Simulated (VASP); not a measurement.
NaTaO2:

```
Na Ta O
1.0
    -3.27892    3.27892    2.84349
     3.27892   -3.27892    2.84349
     3.27892    3.27892   -2.84349
Na Ta O
2 2 4
Cartesian
  0.0000 0.0000 4.2652
  0.0000 0.0000 1.4217
  0.0000 3.2789 1.4217
  3.2789 0.0000 1.4217
  4.4804 1.2015 0.0000
  1.2015 2.0775 0.0000
  2.0775 1.2015 2.8435
  -1.2015 2.0775 2.8435
```

The cell was built by a generator and needn't be a form met in nature.

| Property | Result |
| --- | --- |
| Program | VASP 6.6.1 |
| Task | relaxation of cell and atoms |
| Functional | PBE |
| Potentials or basis | VASP PAW PBE potentials, release 64 (Na_pv, Ta_pv, O) |
| Cutoff | 520 eV |
| k mesh | 3 × 3 × 3 |
| Occupations | gaussian, width 0.15 eV |
| Spin | no spin polarisation |

At the start: pressure -17.4 GPa; volume 15.29 Å³/atom.

Task: How do energy, volume and symmetry change on relaxing?

Result: Over 15 steps the energy falls by 295.4 meV/atom and the volume is 16.05 Å³/atom (+5.0 %); space group I4/mcm (No. 140, to 0.05 Å).

The path:
```
step  energy change (eV)  largest force (eV/Å)  pressure (GPa)  volume (Å³)
   1              0.0000                2.9141          -17.36       122.29
   2             -0.4882                2.5996           28.92        95.25
   3             -1.5755                0.6777            1.16       105.95
   4             -1.5773                0.5715            2.15       105.50
   5             -1.7969                0.5971            1.99       106.48
   6             -1.9407                0.4835            2.16       107.85
   7             -1.9436                0.5544            2.21       107.64
   8             -2.0842                0.4084            1.66       111.54
   9             -2.2159                0.0490            1.36       118.11
  10             -2.3417                0.1293            0.88       123.58
  11             -2.3442                0.1629            0.48       124.92
  12             -2.3446                0.1571            0.66       124.52
  13             -2.3560                0.2430           -0.81       127.63
  14             -2.3560                0.2493           -0.69       127.64
  15             -2.3629                0.0174            0.01       128.37
```

Final structure:
```
Na Ta O
1.0
    -3.29040    3.29040    2.96420
     3.29040   -3.29040    2.96420
     3.29040    3.29040   -2.96420
Na Ta O
2 2 4
Cartesian
  0.0000 0.0000 4.4463
  0.0000 0.0000 1.4821
  0.0000 3.2904 1.4821
  3.2904 0.0000 1.4821
  4.2476 0.9572 0.0000
  0.9572 2.3332 0.0000
  2.3332 0.9572 2.9642
  -0.9572 2.3332 2.9642
```

Caveat: the k mesh is coarse (spacing up to 0.49 Å⁻¹), so the values aren't converged.

Run time: the PBE cell relaxation behind this (8 atoms in its input) took 69 s of wall time on 2 MPI ranks of Intel Xeon Platinum 8488C (Sapphire Rapids). The command was `mpirun -np 2 vasp_std > vasp.out`. The host was shared with other jobs.
